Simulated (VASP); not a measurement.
All values below come from PBE GGA, VASP's PBE PAW potentials (set 64) (plane waves; VASP 6.6.1).

Input for VASP

**INCAR**
```
SYSTEM  =  Mg26Se28
PREC  =  Normal; ENCUT  =  400; LREAL  =  Auto
LASPH  =  T; ISYM  =  0
EDIFF  =  1E-5; NELM  =  100; NELMIN  =  4
ALGO  =  Fast; LMAXMIX  =  4
ISMEAR  =  0; SIGMA  =  0.05
GGA  =  PE
IBRION  =  2; NSW  =  60; ISIF  =  2
EDIFFG  =  -0.03
LWAVE  =  F; LCHARG  =  F
```

POSCAR:
```
Mg26Se28
1
    0.0000000000     8.9883025905     8.9883025905
    8.9883025905     0.0000000000     8.9883025905
    8.9883025905     8.9883025905     0.0000000000
Mg Se
26 28
Direct
  0.0000000000   0.0000000000   0.0000000000
  0.0000000000   0.0000000000   0.3333330000
  0.0000000000   0.0000000000   0.6666670000
  0.0000000000   0.3333330000   0.0000000000
  0.0000000000   0.3333330000   0.3333330000
  0.0000000000   0.3333330000   0.6666670000
  0.0000000000   0.6666670000   0.0000000000
  0.0000000000   0.6666670000   0.3333330000
  0.0000000000   0.6666670000   0.6666670000
  0.3333330000   0.0000000000   0.0000000000
  0.3333330000   0.0000000000   0.3333330000
  0.3333330000   0.0000000000   0.6666670000
  0.3333330000   0.3333330000   0.0000000000
  0.3333330000   0.3333330000   0.3333330000
  0.3333330000   0.6666670000   0.0000000000
  0.3333330000   0.6666670000   0.3333330000
  0.3333330000   0.6666670000   0.6666670000
  0.6666670000   0.0000000000   0.0000000000
  0.6666670000   0.0000000000   0.3333330000
  0.6666670000   0.0000000000   0.6666670000
  0.6666670000   0.3333330000   0.0000000000
  0.6666670000   0.3333330000   0.3333330000
  0.6666670000   0.3333330000   0.6666670000
  0.6666670000   0.6666670000   0.0000000000
  0.6666670000   0.6666670000   0.3333330000
  0.6666670000   0.6666670000   0.6666670000
  0.0833330000   0.0833330000   0.0833330000
  0.0833330000   0.0833330000   0.4166670000
  0.0833330000   0.0833330000   0.7500000000
  0.0833330000   0.4166670000   0.0833330000
  0.0833330000   0.4166670000   0.4166670000
  0.0837540000   0.4159210000   0.7531320000
  0.0833330000   0.7500000000   0.0833330000
  0.0833330000   0.7500000000   0.4166670000
  0.0833330000   0.7500000000   0.7500000000
  0.4166670000   0.0833330000   0.0833330000
  0.4166670000   0.0833330000   0.4166670000
  0.4179380000   0.0851390000   0.7516630000
  0.4166670000   0.4166670000   0.0833330000
  0.4157950000   0.4150840000   0.4172210000
  0.3313470000   0.3321720000   0.6644790000
  0.4188890000   0.4166350000   0.7444430000
  0.4166670000   0.7500000000   0.0833330000
  0.4166670000   0.7500000000   0.4166670000
  0.4166670000   0.7500000000   0.7500000000
  0.7500000000   0.0833330000   0.0833330000
  0.7500000000   0.0833330000   0.4166670000
  0.7500000000   0.0833330000   0.7500000000
  0.7500000000   0.4166670000   0.0833330000
  0.7500000000   0.4166670000   0.4166670000
  0.7500000000   0.4166670000   0.7500000000
  0.7500000000   0.7500000000   0.0833330000
  0.7500000000   0.7500000000   0.4166670000
  0.7500000000   0.7500000000   0.7500000000
```

**KPOINTS**
```
Automatic mesh
0
Gamma
1 1 1
0 0 0
```

POTCAR, in this order: Mg Se (PBE.64 set). Program: vasp_gam.

Output of the run:

OSZICAR:
```
...
RMM:   2    -0.198399062962E+03   -0.25494E-01   -0.29617E-01   276   0.715E-01    0.197E-01
RMM:   3    -0.198403198819E+03   -0.41359E-02   -0.44337E-02   281   0.270E-01    0.357E-01
RMM:   4    -0.198402544176E+03    0.65464E-03   -0.39750E-03   278   0.954E-02    0.145E-01
RMM:   5    -0.198402597976E+03   -0.53800E-04   -0.26074E-03   282   0.618E-02    0.730E-02
RMM:   6    -0.198402522919E+03    0.75057E-04   -0.22371E-04   246   0.234E-02    0.415E-02
RMM:   7    -0.198402511667E+03    0.11252E-04   -0.47928E-04   240   0.205E-02    0.210E-02
RMM:   8    -0.198402500164E+03    0.11503E-04   -0.42824E-05   187   0.832E-03    0.687E-03
RMM:   9    -0.198402500082E+03    0.82266E-07   -0.15361E-05   164   0.453E-03
  12 F= -.19840250E+03 E0= -.19840250E+03  d E =-.328691E-01
       N       E                     dE             d eps       ncg     rms          rms(c)
DAV:   1    -0.198343760579E+03    0.58740E-01   -0.15869E+01   276   0.513E+00    0.174E+00
RMM:   2    -0.198408525245E+03   -0.64765E-01   -0.75720E-01   276   0.113E+00    0.332E-01
RMM:   3    -0.198419647942E+03   -0.11123E-01   -0.11630E-01   280   0.430E-01    0.630E-01
RMM:   4    -0.198417772751E+03    0.18752E-02   -0.88662E-03   278   0.147E-01    0.297E-01
RMM:   5    -0.198417866964E+03   -0.94213E-04   -0.87218E-03   284   0.105E-01    0.131E-01
RMM:   6    -0.198417644875E+03    0.22209E-03   -0.53616E-04   271   0.380E-02    0.831E-02
RMM:   7    -0.198417567699E+03    0.77176E-04   -0.18688E-03   276   0.378E-02    0.375E-02
RMM:   8    -0.198417529550E+03    0.38149E-04   -0.12735E-04   208   0.147E-02    0.141E-02
RMM:   9    -0.198417527050E+03    0.25000E-05   -0.64414E-05   188   0.832E-03
  13 F= -.19841753E+03 E0= -.19841753E+03  d E =-.478960E-01
       N       E                     dE             d eps       ncg     rms          rms(c)
DAV:   1    -0.198401085309E+03    0.16444E-01   -0.79934E+00   276   0.446E+00    0.119E+00
RMM:   2    -0.198435146070E+03   -0.34061E-01   -0.40118E-01   276   0.103E+00    0.226E-01
RMM:   3    -0.198440271188E+03   -0.51251E-02   -0.56935E-02   282   0.389E-01    0.380E-01
RMM:   4    -0.198439488838E+03    0.78235E-03   -0.56255E-03   279   0.138E-01    0.189E-01
RMM:   5    -0.198439549645E+03   -0.60807E-04   -0.40273E-03   279   0.878E-02    0.755E-02
RMM:   6    -0.198439439493E+03    0.11015E-03   -0.36147E-04   278   0.331E-02    0.466E-02
RMM:   7    -0.198439442335E+03   -0.28414E-05   -0.89716E-04   275   0.291E-02    0.308E-02
RMM:   8    -0.198439412308E+03    0.30027E-04   -0.10780E-04   201   0.129E-02    0.103E-02
RMM:   9    -0.198439413163E+03   -0.85530E-06   -0.42800E-05   185   0.708E-03
  14 F= -.19843941E+03 E0= -.19843941E+03  d E =-.218861E-01
       N       E                     dE             d eps       ncg     rms          rms(c)
DAV:   1    -0.198439121687E+03    0.29062E-03   -0.16966E-01   304   0.654E-01    0.159E-01
RMM:   2    -0.198439810453E+03   -0.68877E-03   -0.81371E-03   276   0.149E-01    0.321E-02
RMM:   3    -0.198439907012E+03   -0.96559E-04   -0.11094E-03   278   0.563E-02    0.501E-02
RMM:   4    -0.198439895134E+03    0.11878E-04   -0.12651E-04   247   0.204E-02    0.227E-02
RMM:   5    -0.198439896273E+03   -0.11390E-05   -0.60556E-05   199   0.115E-02
  15 F= -.19843990E+03 E0= -.19843990E+03  d E =-.223692E-01
       N       E                     dE             d eps       ncg     rms          rms(c)
DAV:   1    -0.198446315449E+03   -0.64203E-02   -0.10707E+00   284   0.205E+00    0.461E-01
RMM:   2    -0.198450845694E+03   -0.45302E-02   -0.60897E-02   276   0.493E-01    0.106E-01
RMM:   3    -0.198451375878E+03   -0.53018E-03   -0.71447E-03   277   0.189E-01    0.118E-01
RMM:   4    -0.198451402027E+03   -0.26149E-04   -0.17353E-03   277   0.801E-02    0.358E-02
RMM:   5    -0.198451436151E+03   -0.34124E-04   -0.32789E-04   288   0.344E-02    0.176E-02
RMM:   6    -0.198451438696E+03   -0.25454E-05   -0.60443E-05   228   0.154E-02
  16 F= -.19845144E+03 E0= -.19845144E+03  d E =-.115424E-01
       N       E                     dE             d eps       ncg     rms          rms(c)
DAV:   1    -0.198451612805E+03   -0.17665E-03   -0.64762E-02   334   0.503E-01    0.116E-01
RMM:   2    -0.198451894628E+03   -0.28182E-03   -0.37633E-03   276   0.122E-01    0.257E-02
RMM:   3    -0.198451928846E+03   -0.34219E-04   -0.44524E-04   276   0.471E-02    0.289E-02
RMM:   4    -0.198451931571E+03   -0.27246E-05   -0.10826E-04   265   0.199E-02    0.909E-03
RMM:   5    -0.198451933696E+03   -0.21254E-05   -0.19739E-05   177   0.856E-03
  17 F= -.19845193E+03 E0= -.19845193E+03  d E =-.120374E-01
       N       E                     dE             d eps       ncg     rms          rms(c)
DAV:   1    -0.198452991533E+03   -0.10600E-02   -0.87218E-01   276   0.184E+00    0.419E-01
RMM:   2    -0.198456887604E+03   -0.38961E-02   -0.47318E-02   276   0.433E-01    0.841E-02
RMM:   3    -0.198457256139E+03   -0.36854E-03   -0.50714E-03   276   0.164E-01    0.114E-01
RMM:   4    -0.198457205830E+03    0.50309E-04   -0.11417E-03   276   0.674E-02    0.331E-02
RMM:   5    -0.198457224699E+03   -0.18869E-04   -0.24101E-04   282   0.288E-02    0.131E-02
RMM:   6    -0.198457225882E+03   -0.11828E-05   -0.48972E-05   217   0.128E-02
  18 F= -.19845723E+03 E0= -.19845723E+03  d E =-.529219E-02
       N       E                     dE             d eps       ncg     rms          rms(c)
DAV:   1    -0.198457177429E+03    0.47270E-04   -0.15173E-01   312   0.767E-01    0.175E-01
RMM:   2    -0.198457859656E+03   -0.68223E-03   -0.82575E-03   276   0.181E-01    0.351E-02
RMM:   3    -0.198457925210E+03   -0.65554E-04   -0.88826E-04   276   0.685E-02    0.477E-02
RMM:   4    -0.198457917184E+03    0.80265E-05   -0.19816E-04   275   0.281E-02    0.141E-02
RMM:   5    -0.198457920580E+03   -0.33966E-05   -0.43217E-05   208   0.121E-02
  19 F= -.19845792E+03 E0= -.19845792E+03  d E =-.598688E-02
       N       E                     dE             d eps       ncg     rms          rms(c)
DAV:   1    -0.198458101176E+03   -0.18399E-03   -0.60468E-01   276   0.155E+00    0.346E-01
RMM:   2    -0.198460836751E+03   -0.27356E-02   -0.32825E-02   276   0.362E-01    0.702E-02
RMM:   3    -0.198461108105E+03   -0.27135E-03   -0.35323E-03   276   0.137E-01    0.957E-02
RMM:   4    -0.198461085731E+03    0.22374E-04   -0.79356E-04   277   0.560E-02    0.285E-02
RMM:   5    -0.198461099614E+03   -0.13883E-04   -0.15119E-04   276   0.236E-02    0.102E-02
RMM:   6    -0.198461101067E+03   -0.14525E-05   -0.31661E-05   194   0.105E-02
  20 F= -.19846110E+03 E0= -.19846110E+03  d E =-.318049E-02
       N       E                     dE             d eps       ncg     rms          rms(c)
DAV:   1    -0.198460974558E+03    0.12506E-03   -0.92643E-02   294   0.605E-01    0.136E-01
RMM:   2    -0.198461396437E+03   -0.42188E-03   -0.50453E-03   276   0.142E-01    0.274E-02
RMM:   3    -0.198461440042E+03   -0.43605E-04   -0.55556E-04   277   0.537E-02    0.380E-02
RMM:   4    -0.198461436296E+03    0.37459E-05   -0.11745E-04   267   0.218E-02    0.113E-02
RMM:   5    -0.198461438304E+03   -0.20073E-05   -0.21534E-05   183   0.913E-03
  21 F= -.19846144E+03 E0= -.19846144E+03  d E =-.351772E-02
       N       E                     dE             d eps       ncg     rms          rms(c)
DAV:   1    -0.198461164308E+03    0.27199E-03   -0.36681E-01   276   0.118E+00    0.269E-01
RMM:   2    -0.198462814937E+03   -0.16506E-02   -0.19587E-02   276   0.278E-01    0.571E-02
RMM:   3    -0.198463005447E+03   -0.19051E-03   -0.21851E-03   276   0.106E-01    0.731E-02
RMM:   4    -0.198463007256E+03   -0.18090E-05   -0.47518E-04   278   0.435E-02    0.210E-02
RMM:   5    -0.198463015769E+03   -0.85132E-05   -0.83829E-05   251   0.181E-02
  22 F= -.19846302E+03 E0= -.19846302E+03  d E =-.157747E-02
```

File OUTCAR:
```
------------------------ aborting loop because EDIFF is reached ----------------------------------------
  FORCE on cell =-STRESS in cart. coord.  units (eV):
  Direction    XX          YY          ZZ          XY          YZ          ZX
  --------------------------------------------------------------------------------------
  Total        6.7358905      6.7248601      6.7713199      1.4362841      1.4946756      1.5153877
  in kB        7.4309194      7.4187509      7.4700045      1.5844841      1.6489006      1.6717498
  external PRESSURE =       7.4398916 kB  Pullay stress =       0.0000000 kB
  volume of cell :     1452.32
      direct lattice vectors                 reciprocal lattice vectors
     0.000000000  8.988302591  8.988302591    -0.055627856  0.055627856  0.055627856
     8.988302591  0.000000000  8.988302591     0.055627856 -0.055627856  0.055627856
     8.988302591  8.988302591  0.000000000     0.055627856  0.055627856 -0.055627856
 POSITION                                       TOTAL-FORCE (eV/Angst)
 -----------------------------------------------------------------------------------
      8.98531      8.98581     17.96683         0.005700      0.004287      0.007344
      3.00551      3.00536      0.01051        -0.003060     -0.007739     -0.001792
      5.99609      5.99685      0.00273        -0.002638      0.000266     -0.015247
      3.04911      0.07093      2.99183         0.005182     -0.002116      0.002064
      5.99681     11.98332     11.98927         0.000117     -0.014162      0.004169
      8.93934     14.94776     11.95584        -0.007683      0.002873      0.004022
     14.97833      8.99565      5.99788         0.001985      0.002696      0.001722
      8.98652     11.97189     14.98109         0.008791      0.005799      0.005039
     12.04081      5.98886      6.06764         0.001517     -0.005038      0.001289
      0.07363      3.05109      2.99028        -0.004148      0.002701      0.003706
     11.98552      5.99949     11.98977        -0.013770      0.001609      0.001975
     14.94940      8.94322     11.95505        -0.000393     -0.007756      0.003752
     11.96803     11.97044      6.09896        -0.000491     -0.008548     -0.000494
      5.95801      5.95751      5.94892        -0.001718      0.004115     -0.007102
      5.99755      3.00581      9.00034        -0.000517      0.003594      0.004552
      9.06281      5.98897      9.04147         0.001522     -0.001618      0.004579
     11.96934      9.09376      8.97353        -0.004303      0.002625     -0.003838
      0.00784      5.99107      5.99650         0.002809      0.003905      0.004207
     11.97423      8.98837     14.98074         0.005091      0.005660      0.005306
      5.98812     12.04096      6.06479         0.001950      0.000762      0.003601
      3.00416      5.99756      9.00077         0.004038      0.003821      0.003122
      5.98858      9.06143      9.04144         0.001254      0.001635      0.003807
      9.09036     11.97327      8.97314         0.003498     -0.010999     -0.005611
      6.01657      6.01487     12.00333         0.003623      0.008292      0.013241
      8.99578      8.99620     11.98299         0.001980      0.002886     -0.000436
     11.99658     11.99746     11.98843         0.004418      0.001123      0.006878
      1.50012      1.49929      1.49759         0.003155      0.000089      0.000097
      4.49756      4.49846      1.50518         0.001900     -0.001470      0.002472
      7.49259      7.49336      1.48720         0.000204      0.000368     -0.007739
      4.50171      1.53068      4.52163        -0.007296      0.001546      0.005622
      7.49261      4.47896      4.50168        -0.005118     -0.007429     -0.001701
     10.56932      7.38112      4.39061        -0.012742     -0.001963     -0.008616
      7.49226      1.50433      7.49938         0.007730      0.008106      0.005760
     10.48972      4.49256      7.49364         0.002319      0.004365      0.000969
     13.49325      7.52015      7.52501        -0.007443      0.000346     -0.000711
      1.53278      4.50413      4.52050         0.002766     -0.005127      0.006241
      4.48138      7.49504      4.50043        -0.007375     -0.004706      0.005095
      7.38331     10.57279      4.38867        -0.000881     -0.018820     -0.002919
      4.51785      4.51837      7.52027        -0.001597      0.001411     -0.012174
      7.38567      7.38426      7.57068        -0.000873     -0.000116     -0.013728
      8.48002      8.47909      5.48225        -0.006109      0.002990     -0.015817
     10.50891     10.51175      7.51670        -0.011588     -0.009369     -0.009694
      7.50419      4.51506     10.50300        -0.006781      0.006209      0.004754
     10.51892      7.52007     10.49604         0.003685      0.005165     -0.012483
     13.50754     10.51028     10.51109         0.003839     -0.007029      0.003239
      1.50453      7.49468      7.49773         0.009909      0.002091      0.008819
      4.49554     10.49060      7.49318         0.000100      0.000535      0.003449
      7.51753     13.49577      7.52227         0.002726     -0.005495      0.001281
      4.51513      7.50367     10.50378         0.003524     -0.010390      0.004184
      7.51929     10.51852     10.49510         0.003791      0.005950     -0.009204
     10.50842     13.50794     10.51288        -0.009114      0.004620     -0.005145
      7.50560      7.50627     13.49625         0.004396      0.004741      0.004303
     10.49410     10.49373     13.48458         0.005541      0.009058      0.005716
     13.50492     13.50523     13.49541         0.006579      0.013650     -0.011926
 -----------------------------------------------------------------------------------
    total drift:                                0.026167      0.020801     -0.017544
  FREE ENERGIE OF THE ION-ELECTRON SYSTEM (eV)
  ---------------------------------------------------
  free  energy   TOTEN  =      -198.4630157693 eV

  energy  without entropy=     -198.4630157693  energy(sigma->0) =     -198.46301577

 reached required accuracy - stopping structural energy minimisation
```
(Selected blocks of OUTCAR.)

File CONTCAR:
```
Mg26Se28
   1.00000000000000
     0.0000000000000000    8.9883025905000000    8.9883025905000000
     8.9883025905000000    0.0000000000000000    8.9883025905000000
     8.9883025905000000    8.9883025905000000    0.0000000000000000
  Mg              Se
    26    28
Direct
     0.9994840150523410    0.9994283372726194    0.0002390015573006
     0.0005764936336321    0.0005926651493077    0.3337869772014687
     0.0001943547800911    0.0001094323869077    0.6669892932231062
     0.0007589226765890    0.3320992850196365    0.0071320752733265
     0.9999545599647857    0.3339201735677481    0.3332586475706949
     0.9993131828045051    0.3308418469605722    0.6637107074270873
     0.0008453680539763    0.6664525439886348    0.9999717651583889
     0.9994352921763953    0.6672964481452167    0.3325056244872973
     0.0008732582193748    0.6741868965647680    0.6654218620244852
     0.3319720535193383    0.0007131242542366    0.0074786332788432
     0.3339748498801369    0.9999551917660752    0.3335023833321020
     0.3309228937702526    0.9991451542516231    0.6640613656044921
     0.3394061104990573    0.3391381653937299    0.9923733890313514
     0.3308980968794189    0.3309536662365449    0.3319090500240169
     0.3342458987745732    0.6670938439057251    0.0001678941600125
     0.3319666573343942    0.6739488427343779    0.3343402834286922
     0.3392157707174049    0.6591409719656186    0.6725164555505441
     0.6664065417627012    0.0007378786473839    0.0001343863438305
     0.6672494997032890    0.9994429113865259    0.3327582857825760
     0.6740776865298883    0.0006645763858045    0.6655477328253149
     0.6672099566092162    0.3341772484334314    0.0000528400683590
     0.6738919404074304    0.3320199738208630    0.3342437724512337
     0.6595266723658298    0.3387868487626822    0.6725678514075873
     0.6676245475816909    0.6678142094862913    0.0015638569981604
     0.6666114260087072    0.6665644320936336    0.3342671150555875
     0.6669394206394565    0.6668419449163011    0.6678461320931847
     0.0832609992503676    0.0833541775592961    0.0835432933806646
     0.0837799124447098    0.0836802820223983    0.4166992340741889
     0.0827719135971323    0.0826873054126347    0.7509066493165769
     0.0862563077801013    0.4168004318877446    0.0840400939818076
     0.0827757889349707    0.4180614281224304    0.4155337409640806
     0.0668876112410517    0.4215924870800177    0.7543045384111975
     0.0840782038777349    0.7502702170336699    0.0832866217736723
     0.0832457981487796    0.7504640641037127    0.4165772724028764
     0.0863294184175509    0.7508705902607340    0.7503306578022870
     0.4167551092375599    0.0861758146636387    0.0843546904587430
     0.4179924085820003    0.0827056413053871    0.4158730722175327
     0.4215563634895190    0.0667082414720121    0.7547272141867736
     0.4183655259753637    0.4183078361979778    0.0843287695224619
     0.4210620702866545    0.4212194245585157    0.4004789601316387
     0.3049140026454772    0.3050176530650731    0.6384327577861267
     0.4182959423090042    0.4179797567464379    0.7511960229177360
     0.4179802235862836    0.7505383261811703    0.0843462198761918
     0.4170522581468042    0.7506922317304509    0.4195981838464209
     0.4179786238356174    0.7514400204925519    0.7513506010650930
     0.7503017517327836    0.0838630608901441    0.0835246032187485
     0.7503221508596331    0.0833368872206004    0.4168174687889619
     0.7510042390214382    0.0858911774253391    0.7504770990759982
     0.7505483797053606    0.4180566568353128    0.0842772530478435
     0.7506604463457303    0.4169790200598025    0.4195850978497211
     0.7516655800449761    0.4179522253980112    0.7511696677644562
     0.7508043985325917    0.7507300468138426    0.0843105945992502
     0.7500972288464695    0.7501389119353306    0.4173899358472499
     0.7507378727798639    0.7507034700295013    0.7517963043326595
```

The supercell is sampled at Γ alone, which is coarse: total energies, pressure and levels can be off, energies of defects by several tenths of an eV.

The cell is a supercell with a defect, built from a database entry that may be metastable or hypothetical: Se_Mg. The run is not spin-polarised, so no state with unpaired spins was tried.
